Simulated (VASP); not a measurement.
OSZICAR of a VASP run on MoSe2 (2H layered):

### OSZICAR
```
       N       E                     dE             d eps       ncg     rms          rms(c)
DAV:   1     0.443704392258E+03    0.44370E+03   -0.28935E+04  1384   0.155E+03
DAV:   2    -0.191283042814E+02   -0.46283E+03   -0.45270E+03  1518   0.392E+02
DAV:   3    -0.442555992148E+02   -0.25127E+02   -0.24789E+02  1582   0.770E+01
DAV:   4    -0.447372881803E+02   -0.48169E+00   -0.48022E+00  1488   0.103E+01
DAV:   5    -0.447463500401E+02   -0.90619E-02   -0.90574E-02  1600   0.126E+00    0.302E+01
DAV:   6    -0.434244216896E+02    0.13219E+01   -0.12027E+01  1416   0.187E+01    0.862E+00
DAV:   7    -0.432248952211E+02    0.19953E+00   -0.79188E+00  1405   0.127E+01    0.748E+00
DAV:   8    -0.428643072350E+02    0.36059E+00   -0.16974E+00  1542   0.660E+00    0.189E+00
DAV:   9    -0.428685408583E+02   -0.42336E-02   -0.10653E-01  1514   0.160E+00    0.104E+00
DAV:  10    -0.428641103985E+02    0.44305E-02   -0.27857E-02  1515   0.101E+00    0.122E-01
DAV:  11    -0.428642003483E+02   -0.89950E-04   -0.77619E-04  1480   0.154E-01    0.613E-02
DAV:  12    -0.428641640216E+02    0.36327E-04   -0.22147E-04  1544   0.846E-02    0.193E-02
DAV:  13    -0.428641664696E+02   -0.24481E-05   -0.17018E-05  1305   0.210E-02    0.965E-03
DAV:  14    -0.428641663261E+02    0.14359E-06   -0.47409E-06  1354   0.111E-02
   1 F= -.36310646E+02 E0= -.36310646E+02  d E =-.363106E+02
```

### Question
Which electronic solver shows in the log?

### Answer
It is blocked Davidson (ALGO = Normal, or the opening steps of other solvers). The INCAR had ALGO = Normal.

### Question
Can the final energy be trusted as converged?

### Answer
Self-consistency was reached. It stopped with EDIFF = 1E-6, NELM = 100, NSW = 40 and EDIFFG = -0.02 after 1 ionic step (PBEsol GGA, plane waves, VASP's PBE PAW potentials (set 64)). Without a dispersion term in the relaxation, distances and binding between the weakly bound layers, chains or molecules are unreliable, and so is what depends on them.

The compound is MoSe2 in the 2H layered structure. This run, too, is a relaxation under an external pressure of 10 GPa (PSTRESS = 100), so F on the last line is the enthalpy: the energy of the last DAV line, -42.864 eV, plus the pressure-volume term.
